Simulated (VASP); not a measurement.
Data:

```xyz
2
Lattice="1.3861 -2.4008 0.0000 1.3861 2.4008 0.0000 0.0000 0.0000 4.4856" Properties=species:S:1:pos:R:3 pbc="T T T"
Re     1.3861     0.8003     1.1214
Re     1.3861    -0.8003     3.3642
```

Level of theory: PBE GGA, VASP's PBE PAW potentials (set 64) (plane waves; VASP). Run with 480 eV cut-off, 14×14×8 Γ-centred mesh, first-order Methfessel-Paxton smearing of 0.10 eV, potentials Re.

Unless said otherwise, spin-orbit coupling is left out, though it shifts the bands of the heavy elements here.

Each row applies one change to this cell, which was relaxed at other settings and keeps the small stress of the first row; at a fixed cut-off the stress holds a Pulay part, so it need not integrate to ΔE exactly. Stress is in GPa, positive when the cell is compressed.

```csv
change,ΔE (meV/atom),σxx,σyy,σzz,"largest shear component, with its sign (GPa)",largest force (eV/Å)
none,0.0,0.09,0.09,0.07,0.00,0.000
atom 1 (Re) moved by -0.100 Å along x,?,?,?,?,?,?
isotropic strain of -2.0 %,68.4,26.05,26.05,26.30,0.00,0.000
biaxial strain of -0.5 % in the xy plane,2.3,4.72,4.72,2.37,0.00,0.000
atom 1 (Re) moved by 0.075 Å along x,6.6,-0.02,0.70,0.00,0.78,0.358
atom 1 (Re) moved by 0.200 Å along x,45.2,0.80,3.14,0.22,3.56,0.850
uniaxial strain of +2.0 % along x,11.1,-11.51,-4.81,-4.22,0.00,0.035
biaxial strain of +4.0 % in the xy plane,?,?,?,?,?,?
```

Task: What belongs in the gaps?

Result: 
- biaxial strain of +4.0 % in the xy plane, ΔE (meV/atom): 115.8
- biaxial strain of +4.0 % in the xy plane, σxx: -27.97
- biaxial strain of +4.0 % in the xy plane, σyy: -27.97
- biaxial strain of +4.0 % in the xy plane, σzz: -15.46
- biaxial strain of +4.0 % in the xy plane, largest shear component, with its sign (GPa): 0.00
- biaxial strain of +4.0 % in the xy plane, largest force (eV/Å): 0.000
- atom 1 (Re) moved by -0.100 Å along x, ΔE (meV/atom): 11.9
- atom 1 (Re) moved by -0.100 Å along x, σxx: -0.02
- atom 1 (Re) moved by -0.100 Å along x, σyy: 1.01
- atom 1 (Re) moved by -0.100 Å along x, σzz: 0.11
- atom 1 (Re) moved by -0.100 Å along x, largest shear component, with its sign (GPa): -1.10
- atom 1 (Re) moved by -0.100 Å along x, largest force (eV/Å): 0.482

Failed runs are left out, and for metals the shear rows, which the mesh's noise covers.

The compound is Re in the hcp structure.
